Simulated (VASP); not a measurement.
A convergence study with VASP on CrB (space group Cmcm): one setting is varied, all else stays as given below, so the limit is that of these other settings.

```
CrB
1.0
    1.45169    -3.89914     0.00000
    1.45169     3.89914     0.00000
    0.00000     0.00000     2.90195
Cr B
2 2
Direct
  0.85462   0.14538   0.75000
  0.14538   0.85462   0.25000
  0.56494   0.43506   0.75000
  0.43506   0.56494   0.25000
```

The numbers are results of PBEsol GGA, VASP's PBE PAW potentials (set 64) (plane waves; VASP), not measurements. The tightest run used: 700 eV cut-off, 17×17×16 Monkhorst-Pack mesh, first-order Methfessel-Paxton smearing of 0.10 eV, potentials Cr_pv B.

### Question
The settings run are 1×1×1 mesh; 2×2×2 mesh; 3×3×3 mesh; 4×4×4 mesh; 5×5×5 mesh; 6×6×6 mesh; 7×7×6 mesh; 8×8×7 mesh; 9×9×8 mesh; 10×10×9 mesh; 11×11×10 mesh; 12×12×11 mesh; 13×13×12 mesh; 14×14×13 mesh; 15×15×14 mesh; 16×16×15 mesh; 17×17×16 mesh. From which on does the energy per atom stay within 0.005 eV/atom of the tightest run?

### Answer
From 3×3×3 mesh on: it is off by 0.0046 there and by no more than 0.005 in any finer run, while 2×2×2 mesh is off by 0.0254.
| setting | E (eV/atom) | pressure (GPa) | largest force (eV/Å) | irreducible k-points | difference judged (eV/atom) |
|---|---|---|---|---|---|
| 1×1×1 mesh | -7.6578 | 18.67 | 6.182 | 1 | 1.5592 |
| 2×2×2 mesh | -9.1916 | -1.52 | 1.240 | 2 | 0.0254 |
| 3×3×3 mesh | -9.2124 | -2.94 | 0.512 | 8 | 0.0046 |
| 4×4×4 mesh | -9.2137 | -2.97 | 0.157 | 12 | 0.0033 |
| 5×5×5 mesh | -9.2147 | -3.04 | 0.068 | 27 | 0.0024 |
| 6×6×6 mesh | -9.2151 | -3.04 | 0.055 | 36 | 0.0019 |
| 7×7×6 mesh | -9.2151 | -3.03 | 0.046 | 48 | 0.0019 |
| 8×8×7 mesh | -9.2173 | -3.09 | 0.017 | 80 | 0.0002 |
| 9×9×8 mesh | -9.2177 | -3.11 | 0.036 | 100 | 0.0006 |
| 10×10×9 mesh | -9.2175 | -3.10 | 0.047 | 150 | 0.0004 |
| 11×11×10 mesh | -9.2168 | -3.07 | 0.034 | 180 | 0.0002 |
| 12×12×11 mesh | -9.2166 | -3.07 | 0.032 | 252 | 0.0004 |
| 13×13×12 mesh | -9.2173 | -3.10 | 0.037 | 294 | 0.0003 |
| 14×14×13 mesh | -9.2170 | -3.08 | 0.037 | 392 | 0.0000 |
| 15×15×14 mesh | -9.2170 | -3.08 | 0.039 | 448 | 0.0001 |
| 16×16×15 mesh | -9.2172 | -3.09 | 0.036 | 576 | 0.0002 |
| 17×17×16 mesh | -9.2170 | -3.08 | 0.037 | 648 | 0.0000 |

The structure comes from a computed database's CrB entry (Cmcm); how it stands against other phases isn't given here. The cell was not relaxed at this level. The run is not spin-polarised, so no magnetic state was tried.
